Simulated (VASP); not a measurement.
# Ca3Lu (Pm-3m) in VASP: a series of runs

Ca3Lu is run at these levels: PBEsol; tasks: single point.

Everything below comes from runs of VASP 6.6.1. Logs are shortened: lines on timing, memory, paths and dates and some standing lists are left out, and cuts for length are marked.

### Step 1. The cell of the first run

It takes space group Pm-3m (No. 221, cubic). The conventional cell has a = 5.257 Å, b = 5.257 Å, c = 5.257 Å, α = 90.00°, β = 90.00°, γ = 90.00°. Lu (site symmetry m-3m) has 12 Ca at 3.72 Å within 4.9 Å. Within 4.9 Å of Ca (site symmetry 4/mmm) lie 4 Lu at 3.72 Å and 8 Ca at 3.72 Å.

### Step 2. Single point, PBEsol

INCAR reads:

```
SYSTEM = Ca3Lu
  PREC = Accurate
  ENCUT = 520
  EDIFF = 1E-6
  ISMEAR = 1
  SIGMA = 0.05
  LREAL = .False.
  LASPH = .True.
  NELM = 100
  ALGO = Normal
  ISIF = 2
  LWAVE = .False.
  LCHARG = .False.
  GGA = PS
  NBANDS = 36
```

KPOINTS reads:

```
Automatic mesh
0
Gamma
  4 4 4
  0 0 0
```

POSCAR reads:

```
Ca3Lu
1.0
    5.2568070618      0.0000000000      0.0000000000
    0.0000000000      5.2568070618      0.0000000000
    0.0000000000      0.0000000000      5.2568070618
Lu Ca
1 3
Direct
    0.0000000000      0.0000000000      0.0000000000
    0.0000000000      0.5000000000      0.5000000000
    0.5000000000      0.0000000000      0.5000000000
    0.5000000000      0.5000000000      0.0000000000
```

Potentials or basis: VASP PAW PBE potentials, release 64 (Lu, Ca_sv).

Command:

```bash
$ cat potpaw_PBE.64/Lu/POTCAR potpaw_PBE.64/Ca_sv/POTCAR > POTCAR
$ mpirun -np 1 vasp_std > vasp.out
```

OUTCAR:

```text
SYSTEM = Ca3Lu
   PREC = Accurate
   ENCUT = 520
   EDIFF = 1E-6
   ISMEAR = 1
   LREAL = .False.
   LASPH = .True.
   NELM = 100
   ISIF = 2
   GGA = PS

 ion  position               nearest neighbor table
   1  0.000  0.000  0.000-
   2  0.000  0.500  0.500-
   3  0.500  0.000  0.500-
   4  0.500  0.500  0.000-

  LATTYP: Found a simple cubic cell.
 ALAT       =     5.2568070618

  Lattice vectors:

 A1 = (   5.2568070618,   0.0000000000,   0.0000000000)
 A2 = (   0.0000000000,   5.2568070618,   0.0000000000)
 A3 = (   0.0000000000,   0.0000000000,   5.2568070618)

Analysis of symmetry for initial positions (statically):
=====================================================================
 Subroutine PRICEL returns:
 Original cell was already a primitive cell.

 Routine SETGRP: Setting up the symmetry group for a
 simple cubic supercell.

 Subroutine GETGRP returns: Found 48 space group operations
 (whereof 48 operations were pure point group operations)
 out of a pool of 48 trial point group operations.

The static configuration has the point symmetry O_h .

Analysis of symmetry for dynamics (positions and initial velocities):
=====================================================================
 Subroutine PRICEL returns:
 Original cell was already a primitive cell.

 Routine SETGRP: Setting up the symmetry group for a
 simple cubic supercell.

 Subroutine GETGRP returns: Found 48 space group operations
 (whereof 48 operations were pure point group operations)
 out of a pool of 48 trial point group operations.

The dynamic configuration has the point symmetry O_h .

 Subroutine INISYM returns: Found 48 space group operations
 (whereof 48 operations are pure point group operations),
 and found     1 'primitive' translations

----------------------------------------------------------------------------------------

                                     Primitive cell

  volume of cell :     145.2667

  direct lattice vectors                    reciprocal lattice vectors
     5.256807062  0.000000000  0.000000000     0.190229542  0.000000000  0.000000000
     0.000000000  5.256807062  0.000000000     0.000000000  0.190229542  0.000000000
[... 68 lines left out ...]
   ISPIN  =      1    spin polarized calculation?
   LNONCOLLINEAR =      F non collinear calculations
   LSORBIT =      F    spin-orbit coupling
   LASPH  =      T    aspherical Exc in radial PAW
   ENCUT  =  520.0 eV  38.22 Ry    6.18 a.u.   9.77  9.77  9.77*2*pi/ulx,y,z
   NELM   =    100;   NELMIN=  2; NELMDL= -5     # of ELM steps
   EDIFF  = 0.1E-05   stopping-criterion for ELM
   LREAL  =      F    real-space projection
   EDIFFG = 0.1E-04   stopping-criterion for IOM
   NSW    =      0    number of steps for IOM
   IBRION =     -1    ionic relax: 0-MD 1-quasi-New 2-CG
   NFREE  =      0    steps in history (QN), initial steepest desc. (CG)
   ISIF   =      2    stress and relaxation
   ISYM   =      2    0-nonsym 1-usesym 2-fastsym
   POTIM  = 0.5000    time-step for ionic-motion
   TEBEG  =    0.0;   TEEND  =   0.0 temperature during run
   PSTRESS=    0.0 pullay stress
   NELECT =      55.0000    total number of electrons
   NUPDOWN=      -1.0000    fix difference up-down
   EMIN   =  10.00;   EMAX   =-10.00  energy-range for DOS
   EFERMI =   0.00;   METHOD = LEGACY
   ISMEAR =     1;   SIGMA  =   0.05  broadening in eV -4-tet -1-fermi 0-gaus
   EFERMI_NEDOS =   21; number of points for ismear=-14 and -15
   IALGO  =     38    algorithm
   IMIX   =      4    mixing-type and parameters
     AMIX     =   0.40;   BMIX     =  1.00
     AMIX_MAG =   1.60;   BMIX_MAG =  1.00
  volume/ion in A,a.u.               =      36.32       245.08
  Fermi-wavevector in a.u.,A,eV,Ry     =   1.184333  2.238064 19.084127  1.402644
  Thomas-Fermi vector in A             =   2.320549
   LORBIT       =      0    0 simple, 1 ext, 2 COOP (PROOUT), +10 PAW based schemes
   GGA     = PS    functional components
   LHFCALC =     F    Hartree Fock is set to
   AEXX    =    0.0000 exact exchange contribution
   IVDW    =     0    specifies the selected vdW correction
   LEPSILON=     F    determine dielectric tensor
   LRPA    =     F    only Hartree local field effects (RPA)
 non-spin polarized calculation
 Methfessel and Paxton  Order N= 1 SIGMA  =   0.05
  energy-cutoff  :      520.00
  volume of cell :      145.27
 maximum number of plane-waves:      3948
 NGX is ok and might be reduce to    40
   NGX = 19   NGY = 19   NGZ = 19

 number of electron      54.9999977 magnetization

 Free energy of the ion-electron system (eV)
  ---------------------------------------------------
  ext. energy  EPLUGINS =         0.00000000
  ---------------------------------------------------
  free energy    TOTEN  =       -10.71174375 eV

  energy without entropy =      -10.70793922  energy(sigma->0) =      -10.71047558

 E-fermi :   2.2865     XC(G=0):  -8.6754

 val. band max:        2.2795112079   @ k =   0.5000   0.5000   0.5000
 cond. band min:       2.2919820899   @ k =   0.2500   0.2500   0.0000
 fundamental gap:      0.0124708820
 Fermi energy:         2.2865121870

 k-point     1 :       0.0000    0.0000    0.0000
  band No.  band energies     occupation
      1     -55.1018      2.00000
      2     -39.1262      2.00000
      3     -39.0983      2.00000
      4     -39.0983      2.00000
      5     -25.7059      2.00000
      6     -25.7059      2.00000
[... 379 lines left out ...]
     35       4.4290      0.00000
     36       4.4328      0.00000

------------------------ aborting loop because EDIFF is reached ----------------------------------------

  FORCE on cell =-STRESS in cart. coord.  units (eV):
  Direction    XX          YY          ZZ          XY          YZ          ZX
  --------------------------------------------------------------------------------------
  -------------------------------------------------------------------------------------
  Total        0.3793119      0.3793119      0.3793119      0.0000000      0.0000000     -0.0000000
  in kB        4.1835116      4.1835116      4.1835116      0.0000000      0.0000000     -0.0000000
  external PRESSURE =       4.1835116 kB  Pullay stress =       0.0000000 kB

 VOLUME and BASIS-vectors are now :
 -----------------------------------------------------------------------------
  energy-cutoff  :      520.00
  volume of cell :      145.27
      direct lattice vectors                 reciprocal lattice vectors
     5.256807062  0.000000000  0.000000000     0.190229542  0.000000000  0.000000000
     0.000000000  5.256807062  0.000000000     0.000000000  0.190229542  0.000000000
     0.000000000  0.000000000  5.256807062     0.000000000  0.000000000  0.190229542

 POSITION                                       TOTAL-FORCE (eV/Angst)
 -----------------------------------------------------------------------------------
      0.00000      0.00000      0.00000         0.000000      0.000000      0.000000
      0.00000      2.62840      2.62840         0.000000      0.000000      0.000000
      2.62840      0.00000      2.62840         0.000000      0.000000      0.000000
      2.62840      2.62840      0.00000         0.000000      0.000000      0.000000
 -----------------------------------------------------------------------------------
    total drift:                               -0.000000      0.000000     -0.000000

  FREE ENERGIE OF THE ION-ELECTRON SYSTEM (eV)
  ---------------------------------------------------
  free  energy   TOTEN  =       -10.7117437532 eV

  energy  without entropy=      -10.7079392203  energy(sigma->0) =      -10.71047558
```

OSZICAR:

```text
N       E                     dE             d eps       ncg     rms          rms(c)
DAV:   1     0.485394143353E+03    0.48539E+03   -0.24184E+04  1024   0.336E+03
DAV:   2     0.339138346856E+02   -0.45148E+03   -0.44103E+03   864   0.657E+02
DAV:   3    -0.582546722121E+01   -0.39739E+02   -0.38602E+02   996   0.126E+02
DAV:   4    -0.107961740868E+02   -0.49707E+01   -0.49353E+01  1248   0.295E+01
DAV:   5    -0.110854447677E+02   -0.28927E+00   -0.28878E+00  1076   0.653E+00    0.541E+00
DAV:   6    -0.107519581221E+02    0.33349E+00   -0.12512E+00  1072   0.588E+00    0.272E+00
DAV:   7    -0.107184779162E+02    0.33480E-01   -0.21894E-01  1144   0.200E+00    0.107E+00
DAV:   8    -0.107120264903E+02    0.64514E-02   -0.23652E-02  1056   0.104E+00    0.282E-01
DAV:   9    -0.107117737057E+02    0.25278E-03   -0.46489E-03  1200   0.334E-01    0.125E-01
DAV:  10    -0.107117365980E+02    0.37108E-04   -0.10720E-03   952   0.141E-01    0.323E-02
DAV:  11    -0.107117428988E+02   -0.63009E-05   -0.12688E-04  1076   0.422E-02    0.951E-03
DAV:  12    -0.107117444538E+02   -0.15550E-05   -0.16618E-05   960   0.270E-02    0.693E-03
DAV:  13    -0.107117437532E+02    0.70060E-06   -0.14574E-06   600   0.620E-03
   1 F= -.10711744E+02 E0= -.10710476E+02  d E =-.380453E-02
```

stdout:

```text
POSCAR found type information on POSCAR LuCa
 POSCAR found :  2 types and       4 ions
 scaLAPACK will be used
 -----------------------------------------------------------------------------
|                                                                             |
|                                                                             |
|     You enforced a specific xc type in the INCAR file but a different       |
|     I HOPE YOU KNOW WHAT YOU ARE DOING!                                     |
|                                                                             |
 -----------------------------------------------------------------------------

 LDA part: xc-table for (Slater+PW92), standard interpolation
 POSCAR, INCAR and KPOINTS ok, starting setup
 FFT: planning ... GRIDC
 FFT: planning ... GRID_SOFT
 FFT: planning ... GRID
 WAVECAR not read
 entering main loop
```

Run time: 1.7 min. Hardware: 1 thread of Intel Xeon 8259CL, shared host; peak memory 0.27 GiB.

Results:

| Quantity | Value |
| --- | --- |
| Free energy | -10.7117 eV |
| Pressure | 0.4 GPa |
| Band gap on the k mesh | zero (an odd number of electrons rules out a gap without spin polarisation) |

Levels at points of the mesh, in eV from the Fermi level:
| k point | band 23 | band 24 | band 25 | band 26 | band 27 | band 28 | band 29 | band 30 | band 31 | band 32 |
| --- | --- | --- | --- | --- | --- | --- | --- | --- | --- | --- |
| (0.00, 0.00, 0.00) | -5.99 | -4.76 | -1.02 | -1.02 | -0.88 | 0.06 | 0.06 | 0.06 | 1.17 | 1.17 |
| (0.50, 0.00, 0.00) | -5.99 | -3.49 | -2.83 | -0.39 | 0.08 | 0.30 | 0.30 | 0.66 | 0.68 | 0.68 |
| (0.50, 0.50, 0.00) | -5.99 | -2.47 | -1.70 | -1.60 | -1.60 | 0.48 | 0.48 | 0.75 | 0.91 | 1.05 |
| (0.50, 0.50, 0.50) | -5.99 | -2.09 | -1.35 | -1.35 | -1.35 | -0.13 | -0.13 | -0.13 | -0.01 | 1.70 |

Caveat: the PAW data sets were made with another functional, which shifts forces and pressure a little; spin-orbit coupling is left out, which moves the levels of the heavy elements.

### Step 3. Single point, PBEsol

This run uses another cell than the first one, of 36.87 Å³/atom.

INCAR reads:

```
SYSTEM = Ca3Lu
PREC = Accurate
ENCUT = 520
EDIFF = 1E-6
ISMEAR = 1
SIGMA = 0.05
LREAL = .FALSE.
LASPH = .TRUE.
NELM = 80
ALGO = Normal
ISIF = 2
LWAVE = .FALSE.
LCHARG = .TRUE.
GGA = PS
LELF = .TRUE.
LVHAR = .TRUE.
NBANDS = 36
```

KPOINTS reads:

```
Automatic mesh
0
G
  4 4 4
  0 0 0
```

POSCAR reads:

```
Ca3Lu
1.0
    5.2833570427      0.0000000000      0.0000000000
    0.0000000000      5.2833570427      0.0000000000
    0.0000000000      0.0000000000      5.2833570427
Lu Ca
1 3
Direct
    0.0000000000      0.0000000000      0.0000000000
    0.0000000000      0.5000000000      0.5000000000
    0.5000000000      0.0000000000      0.5000000000
    0.5000000000      0.5000000000      0.0000000000
```

Potentials or basis: VASP PAW PBE potentials, release 64 (Lu, Ca_sv).

Command:

```bash
$ cat potpaw_PBE.64/Lu/POTCAR potpaw_PBE.64/Ca_sv/POTCAR > POTCAR
$ mpirun -np 1 vasp_std > vasp.out
```

Wall time 1.8 min (1 thread of Intel Xeon 8259CL, shared host); peak memory 0.27 GiB.

It converged, with:

* Free energy: -10.7154 eV
* Pressure: 0.0 GPa
* Band gap on the k mesh: zero (an odd number of electrons rules out a gap without spin polarisation)

Levels at points of the mesh, in eV from the Fermi level:
```csv
k point,band 23,band 24,band 25,band 26,band 27,band 28,band 29,band 30,band 31,band 32
"(0.00, 0.00, 0.00)",-6.02,-4.73,-1.00,-1.00,-0.87,0.07,0.07,0.07,1.13,1.13
"(0.50, 0.00, 0.00)",-6.02,-3.48,-2.83,-0.38,0.09,0.29,0.29,0.66,0.67,0.67
"(0.50, 0.50, 0.00)",-6.02,-2.47,-1.70,-1.60,-1.60,0.48,0.48,0.74,0.90,1.04
"(0.50, 0.50, 0.50)",-6.02,-2.09,-1.34,-1.34,-1.34,-0.16,-0.16,-0.16,-0.02,1.68
```

Caveat: the PAW data sets were made with another functional, which shifts forces and pressure a little; spin-orbit coupling is left out, which moves the levels of the heavy elements.

### Step 4. Single point, PBEsol

This run uses another cell than the first one, of 36.87 Å³/atom.

INCAR reads:

```
  ALGO = Normal
  EDIFF = 1E-6
  ENCUT = 520
  GGA = PS
  ISIF = 2
  ISMEAR = 1
  LASPH = T
  LCHARG = F
  LREAL = F
  LWAVE = F
  NBANDS = 36
  NELM = 100
  PREC = Accurate
  SIGMA = 0.05
```

KPOINTS reads:

```
k-points
0
Gamma
  4 4 4
```

POSCAR is that of step 3.

Command:

```bash
$ cat potpaw_PBE.64/Lu/POTCAR potpaw_PBE.64/Ca_sv/POTCAR > POTCAR
$ mpirun -np 1 vasp_std > vasp.out
```

It took 1.8 min on 1 thread of Intel Xeon 8259CL, shared host; peak memory 0.27 GiB.

Results (log left out):

- Free energy: -10.7154 eV
- Pressure: 0.0 GPa
- Band gap on the k mesh: zero (an odd number of electrons rules out a gap without spin polarisation)

Levels at points of the mesh, in eV from the Fermi level:
| k point | band 24 | band 25 | band 26 | band 27 | band 28 | band 29 | band 30 | band 31 |
| --- | --- | --- | --- | --- | --- | --- | --- | --- |
| (0.00, 0.00, 0.00) | -4.73 | -1.00 | -1.00 | -0.87 | 0.07 | 0.07 | 0.07 | 1.13 |
| (0.50, 0.00, 0.00) | -3.48 | -2.83 | -0.38 | 0.09 | 0.29 | 0.29 | 0.66 | 0.67 |
| (0.50, 0.50, 0.00) | -2.47 | -1.70 | -1.60 | -1.60 | 0.48 | 0.48 | 0.74 | 0.90 |
| (0.50, 0.50, 0.50) | -2.09 | -1.34 | -1.34 | -1.34 | -0.16 | -0.16 | -0.16 | -0.02 |

Caveat: the PAW data sets were made with another functional, which shifts forces and pressure a little; spin-orbit coupling is left out, which moves the levels of the heavy elements.

The gap in the log of VASP goes by the Fermi energy; the results here count the filled bands.